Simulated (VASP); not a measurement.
```yaml
crystal:
  lattice:
    - [0.00000, 3.09567, 3.09567]
    - [3.09567, 0.00000, 3.09567]
    - [3.09567, 3.09567, 0.00000]
  atoms:
    - { symbol: Cd, position: [0.00000, 0.00000, 0.00000] }
    - { symbol: Se, position: [0.25000, 0.25000, 0.25000] }
```

Method: PBE GGA, VASP's PBE PAW potentials (set 64) (plane waves; VASP). Settings: 480 eV cut-off, 10×10×10 Γ-centred mesh, Gaussian smearing of 0.050 eV, potentials Cd Se.

Each row applies one change to this cell, which was relaxed at other settings and keeps the small stress of the first row; at a fixed cut-off the stress holds a Pulay part, so it need not integrate to ΔE exactly. Stress is in GPa, positive when the cell is compressed; gaps are those on the k-mesh, and 0.00 means metallic.

```json
[
 {"change": "none", "ΔE (meV/atom)": "0.0", "σxx": "0.32", "σyy": "0.32", "σzz": "0.32", "largest shear component, with its sign (GPa)": "0.00", "gap (eV)": "0.50"},
 {"change": "biaxial strain of +0.5 % in the xy plane", "ΔE (meV/atom)": "-0.2", "σxx": "-0.16", "σyy": "-0.16", "σzz": "-0.07", "largest shear component, with its sign (GPa)": "0.00", "gap (eV)": "0.47"},
 {"change": "biaxial strain of -0.5 % in the xy plane", "ΔE (meV/atom)": "1.1", "σxx": "0.82", "σyy": "0.82", "σzz": "0.74", "largest shear component, with its sign (GPa)": "0.00", "gap (eV)": "0.51"},
 {"change": "biaxial strain of +1.0 % in the xy plane", "ΔE (meV/atom)": "0.5", "σxx": "-0.62", "σyy": "-0.62", "σzz": "-0.44", "largest shear component, with its sign (GPa)": "0.00", "gap (eV)": "0.44"},
 {"change": "biaxial strain of -1.0 % in the xy plane", "ΔE (meV/atom)": "3.2", "σxx": "1.35", "σyy": "1.35", "σzz": "1.18", "largest shear component, with its sign (GPa)": "0.00", "gap (eV)": "0.53"},
 {"change": "biaxial strain of +1.5 % in the xy plane", "ΔE (meV/atom)": "2.0", "σxx": "-1.06", "σyy": "-1.06", "σzz": "-0.79", "largest shear component, with its sign (GPa)": "0.00", "gap (eV)": "0.41"},
 {"change": "biaxial strain of -1.5 % in the xy plane", "ΔE (meV/atom)": "6.2", "σxx": "1.90", "σyy": "1.90", "σzz": "1.66", "largest shear component, with its sign (GPa)": "0.00", "gap (eV)": "0.55"},
 {"change": "biaxial strain of +2.0 % in the xy plane", "ΔE (meV/atom)": "4.3", "σxx": "-1.48", "σyy": "-1.48", "σzz": "-1.12", "largest shear component, with its sign (GPa)": "0.00", "gap (eV)": "0.38"},
 {"change": "biaxial strain of -2.0 % in the xy plane", "ΔE (meV/atom)": "10.3", "σxx": "2.48", "σyy": "2.48", "σzz": "2.16", "largest shear component, with its sign (GPa)": "0.00", "gap (eV)": "0.56"},
 {"change": "biaxial strain of +2.5 % in the xy plane", "ΔE (meV/atom)": "7.4", "σxx": "-1.88", "σyy": "-1.88", "σzz": "-1.43", "largest shear component, with its sign (GPa)": "0.00", "gap (eV)": "0.35"},
 {"change": "biaxial strain of -2.5 % in the xy plane", "ΔE (meV/atom)": "[?]", "σxx": "[?]", "σyy": "[?]", "σzz": "[?]", "largest shear component, with its sign (GPa)": "[?]", "gap (eV)": "[?]"},
 {"change": "biaxial strain of +3.0 % in the xy plane", "ΔE (meV/atom)": "[?]", "σxx": "[?]", "σyy": "[?]", "σzz": "[?]", "largest shear component, with its sign (GPa)": "[?]", "gap (eV)": "[?]"},
 {"change": "biaxial strain of -3.0 % in the xy plane", "ΔE (meV/atom)": "21.5", "σxx": "3.71", "σyy": "3.71", "σzz": "3.25", "largest shear component, with its sign (GPa)": "0.00", "gap (eV)": "0.59"}
]
```

Question: Complete the blanks.

Answer: 
- biaxial strain of +3.0 % in the xy plane, ΔE (meV/atom): 11.3
- biaxial strain of +3.0 % in the xy plane, σxx: -2.26
- biaxial strain of +3.0 % in the xy plane, σyy: -2.26
- biaxial strain of +3.0 % in the xy plane, σzz: -1.72
- biaxial strain of +3.0 % in the xy plane, largest shear component, with its sign (GPa): 0.00
- biaxial strain of +3.0 % in the xy plane, gap (eV): 0.32
- biaxial strain of -2.5 % in the xy plane, ΔE (meV/atom): 15.4
- biaxial strain of -2.5 % in the xy plane, σxx: 3.08
- biaxial strain of -2.5 % in the xy plane, σyy: 3.08
- biaxial strain of -2.5 % in the xy plane, σzz: 2.69
- biaxial strain of -2.5 % in the xy plane, largest shear component, with its sign (GPa): 0.00
- biaxial strain of -2.5 % in the xy plane, gap (eV): 0.58

Failed runs are left out, and for metals the shear rows, which the mesh's noise covers.

The compound is CdSe in the zinc blende structure, whereas wurtzite is the usual form.
